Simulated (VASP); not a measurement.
Data:

```
SnSe2
1.0
    1.90977    -3.30783     0.00000
    1.90977     3.30783     0.00000
    0.00000     0.00000     6.25656
Sn Se
1 2
Cartesian
  0.00000   0.00000   0.00000
  1.90977   1.10261   1.58461
  1.90977  -1.10261   4.67195
```

The numbers are results of PBEsol GGA, VASP's PBE PAW potentials (set 64) (plane waves; VASP), not measurements. Numerical set-up: 480 eV cut-off, 10×10×6 Γ-centred mesh, Gaussian smearing of 0.050 eV, potentials Sn_d Se.

Without a dispersion term in the relaxation, distances and binding between the weakly bound layers, chains or molecules are unreliable, and so is what depends on them.

Each row applies one change to this cell, which was relaxed at other settings and keeps the small stress of the first row; at a fixed cut-off the stress holds a Pulay part, so it need not integrate to ΔE exactly. Stress is in GPa, positive when the cell is compressed. The ions in the first row are not relaxed at these settings (largest force 0.040 eV/Å); the step in σxx, σyy and σzz from that row to the smallest shears comes from relaxing them, not from the shear.

```
change                                            ΔE (meV/atom)    σxx    σyy    σzz  largest shear component, with its sign (GPa)  largest force (eV/Å)
------------------------------------------------  -------------  -----  -----  -----  --------------------------------------------  --------------------
none                                                        0.0  -0.07  -0.07  -0.02                                          0.00                 0.040
shear strain γ_xy = +0.5 % with the ions relaxed            0.0  -0.17  -0.17  -0.27                                         -0.19                 0.003
shear strain γ_xy = -0.5 % with the ions relaxed            0.0  -0.17  -0.17  -0.27                                          0.19                 0.003
shear strain γ_xy = +1.0 % with the ions relaxed            0.2  -0.17  -0.16  -0.27                                         -0.37                 0.004
shear strain γ_xy = -1.0 % with the ions relaxed            0.2  -0.17  -0.16  -0.27                                          0.37                 0.004
shear strain γ_xy = +1.5 % with the ions relaxed            0.6  -0.17  -0.15  -0.27                                         -0.55                 0.000
shear strain γ_xy = -1.5 % with the ions relaxed            0.6  -0.17  -0.15  -0.27                                          0.55                 0.000
shear strain γ_xy = +2.0 % with the ions relaxed            1.1  -0.17  -0.13  -0.27                                         -0.73                 0.001
shear strain γ_xy = -2.0 % with the ions relaxed            1.1  -0.17  -0.13  -0.27                                          0.73                 0.001
shear strain γ_xy = +2.5 % with the ions relaxed            1.8  -0.17  -0.10  -0.27                                         -0.91                 0.001
shear strain γ_xy = -2.5 % with the ions relaxed            1.8  -0.17  -0.10  -0.27                                          0.91                 0.001
shear strain γ_xy = +3.0 % with the ions relaxed            2.6  -0.17  -0.07  -0.27                                         -1.10                 0.001
shear strain γ_xy = -3.0 % with the ions relaxed            2.6  -0.17  -0.07  -0.27                                          1.10                 0.001
```

Failed runs are left out, and for metals the shear rows, which the mesh's noise covers.

The compound is SnSe2 in the 1T layered structure.
